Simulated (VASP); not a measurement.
# BH₃: constrained molecular dynamics

BH₃, molecule in box, 4 atoms in the cell. PBE, constrained or biased molecular dynamics; PAW potentials B, H (PBE set).

Held coordinates: R 1 4.

## Input

INCAR:
```
SYSTEM = BH3
PREC     = Normal         ! precision mode
EDIFF    = 1E-5           ! SCF threshold, eV
LREAL    = .FALSE.        ! projectors in reciprocal space
ALGO     = Normal         ! electronic algorithm
NELMIN   = 4            
ISYM     = 0            
LWAVE    = .FALSE.        ! write WAVECAR
LCHARG   = .FALSE.        ! write CHGCAR
IBRION   = 0              ! ionic algorithm
ISIF     = 2              ! what is computed and relaxed
TEBEG    = 400          
POTIM    = 1.0            ! step
RANDOM_SEED= 949859 0 0   
ENCUT    = 320            ! plane-wave cutoff, eV
ISMEAR   = 0              ! smearing method
SIGMA    = 0.02           ! smearing width, eV
MDALGO   = 2            
SMASS    = 0            
LBLUEOUT = .TRUE.       
NSW      = 40             ! ionic steps
```

KPOINTS:
```
k-points
0
Gamma
  1 1 1
```

ICONST:
```
R 1 4 0
R 1 3 7
A 4 1 3 7
M 1 4 3 7
P 1 4 1 3 7
W 1 4 1.43 9 14 7
cX 1 7
X 4 7
```

POSCAR:
```
BH3
1.0
    8.0000000000      0.0000000000      0.0000000000
    0.0000000000      8.0000000000      0.0000000000
    0.0000000000      0.0000000000      7.5000000000
B H
1 3
Direct
    0.4818750000      0.5247937500      0.5031933300
    0.6029125000      0.5743937600      0.5797133300
    0.4456125000      0.3802062500      0.5096066700
    0.3970875000      0.6197937500      0.4202866700
```

Commands:
```
cat potpaw_PBE.64/B/POTCAR potpaw_PBE.64/H/POTCAR > POTCAR
mpirun -np 1 vasp_gam > vasp.out
```

## Result

- Mean force dA/dxi (eV per unit): -0.28

The thermostat is set to 400 K; after its first fifth the run averages 423 K.

The constraints are off by 5.0e-06 at most, with SHAKETOL = 1e-05.

ICONST:
```
R 1 4 0
R 1 3 7
A 4 1 3 7
M 1 4 3 7
P 1 4 1 3 7
W 1 4 1.43 9 14 7
cX 1 7
X 4 7
```

REPORT:
```
MDALGO =   2
               SCALING =       0
                 CNEXP =     9.000   14.000
           EQUI_REGIME =      0
          SHAKEMAXITER =      1000
              SHAKETOL =   0.100000E-04
          SHAKETOLSOFT =   0.100000E-04
              SHAKESCA =    2.00000000
           RANDOM_SEED =            949859                0                0

   original number of atomic DOF:          9
   number of independent constraints:      1
   number of active DOF:                   8

========================================
         MD step No.       1
========================================

  Atomic velocities initialized by STEP_tb

  >Monit_coord
   mc> R          1.19349
   mc> A          2.09443
   mc> M          0.59672
   mc> P          0.99996
   mc> W          0.87300
   mc> cX         3.85500
   mc> X          0.39709

  SHAKE converged in   11 steps

  >Const_coord
   cc> R    1.19345   1.19345  0.282629E-05

  >Blue_moon
        lambda        |z|^(-1/2)    GkT           |z|^(-1/2)*(lambda+GkT)
   b_m> -0.274373E+00  0.956730E+00  0.160176E-14 -0.262501E+00

  >Energies
                    E_tot             E_pot             E_kin               EPS                ES
[... 57 lines left out ...]
   mc> M          0.62648
   mc> P          1.00551
   mc> W          0.87300
   mc> cX         3.85931
   mc> X          0.38361

  SHAKE converged in   11 steps

  >Const_coord
   cc> R    1.19345   1.19345  0.279430E-05

  >Blue_moon
        lambda        |z|^(-1/2)    GkT           |z|^(-1/2)*(lambda+GkT)
   b_m> -0.271290E+00  0.956730E+00  0.725555E-14 -0.259551E+00

  >Energies
                    E_tot             E_pot             E_kin               EPS                ES
   e_b>   -0.15664049E+02   -0.15809622E+02    0.16247620E+00    0.33859102E-02   -0.19513786E-01

  >Temperature
               T_sim     T_inst
   tmprt>    400.000    471.362

  >Thermostat:
           s(n+1) sdot(n+1)      s(n)   sdot(n)        Qs
   s_b>  -0.05361   0.01790  -0.07076   0.01641   0.00379

           RANDOM_SEED =            949859               24                0
```

Limits: the run is only 0.04 ps long, so its averages are rough.

VASP 6.6.1 took 51 s on 1 core (AMD EPYC 7R43 (Zen 3)), a shared host.
